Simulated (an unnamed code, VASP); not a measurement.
**Rb3SrCl: VASP beside the unnamed code**

Contents of INCAR:

```
PREC     = Accurate       # precision mode
ENCUT    = 600            # plane-wave cutoff, eV
EDIFF    = 1E-6           # SCF threshold, eV
ISMEAR   = 0              # smearing method
SIGMA    = 0.1            # smearing width, eV
LREAL    = F              # projectors in reciprocal space
LASPH    = T              # aspherical terms in the spheres
NELM     = 100            # most SCF steps
ALGO     = Normal         # electronic algorithm
ISIF     = 3              # what is computed and relaxed
LWAVE    = F              # write WAVECAR
LCHARG   = F              # write CHGCAR
GGA      = PE             # functional
IBRION   = 2              # ionic algorithm
NSW      = 90             # ionic steps
EDIFFG   = -0.04          # ionic threshold
```

File KPOINTS:

```
regular mesh
0
Gamma
  3 3 3
```

POSCAR

```
Rb3SrCl
1.0
    3.9935740700      2.3056910600      3.3985763700
   -3.9935740700      2.3056910600      3.3985763700
    0.0000000000     -4.6113821300      3.3985763700
Rb Sr Cl
3 1 1
Direct
    0.5543230600      0.4456769400      0.0000000000
    0.0000000000      0.5543230600      0.4456769400
    0.4456769400      0.0000000000      0.5543230600
    0.0000000000      0.0000000000      0.0000000000
    0.5000000000      0.5000000000      0.5000000000
```

Input for the unnamed code:

```yaml
crystal:
  lattice:
    - [3.99357407, 2.30569106, 3.39857637]
    - [-3.99357407, 2.30569106, 3.39857637]
    - [0.0, -4.61138213, 3.39857637]
  atoms:
    - { symbol: Rb, position: [0.55432306, 0.44567694, 0.0] }
    - { symbol: Rb, position: [0.0, 0.55432306, 0.44567694] }
    - { symbol: Rb, position: [0.44567694, 0.0, 0.55432306] }
    - { symbol: Sr, position: [0.0, 0.0, 0.0] }
    - { symbol: Cl, position: [0.5, 0.5, 0.5] }
basis:
  ecutwfc: 420
kpoints:
  mp_grid: { grid: [3, 3, 3] }
hamiltonian:
  xc: pbe
scf:
  occupations: { method: gaussian, width: 0.1 }
  lower_state_search: "off"
output:
  forces: true
  stress: true
  eigenvalues: true
relax:
  adjacent_minimum: "off"
  f_tol: 0.04
  max_steps: 70
  cell: { stress_tol: 0.4 }
```

Alike in both runs: task relaxation of cell and atoms; functional PBE; k mesh 3 × 3 × 3; occupations gaussian, width 0.1 eV; no spin polarisation.

```csv
,VASP,unnamed code
version,VASP 6.6.1,unnamed code
potentials or method,"VASP PAW PBE potentials, release 64 (Rb_sv, Sr_sv, Cl)","scalar-relativistic, plane waves, PAW"
plane-wave cutoff (eV),600,420
valence electrons in the cell,44,44
```

```tsv
	VASP	unnamed code	unnamed code less VASP
gap on the k mesh at the Fermi level, each at its own relaxed structure (eV)	none	none	-
relaxed volume (Å³/atom)	62.11	60.18	-1.928
relaxed cell length with the largest relative difference (Å)	6.772	6.701	-0.0705
energy change over the relaxation (meV/atom)	-485	-482	+3.1
```

A gap of «none» marks a metal or a gap that the smearing closes.

Caveats: the k mesh is coarse (spacing up to 0.37 Å⁻¹), so the values aren't converged; the volume moved by over 15 % (VASP).

How long it took:

|  | VASP | unnamed code |
| --- | --- | --- |
| wall time | not given | 51 s |
| run on | 1 core | 1 thread |
| processor | AMD EPYC 7R43 (Zen 3) | AMD EPYC (Zen 3) |
| launch command | `mpirun -np 1 vasp_std > vasp.out` | `dft run input.yaml --threads 1 --pin off --max-ram 2560MiB --backend cpu --events-out ev --progress --plain --runs-dir out` |

Each run was timed once on a shared host, so it is rough. The unnamed code's time covers its whole relaxation, of 6 steps. The unnamed code was a development build. These times show the scale of the cost.
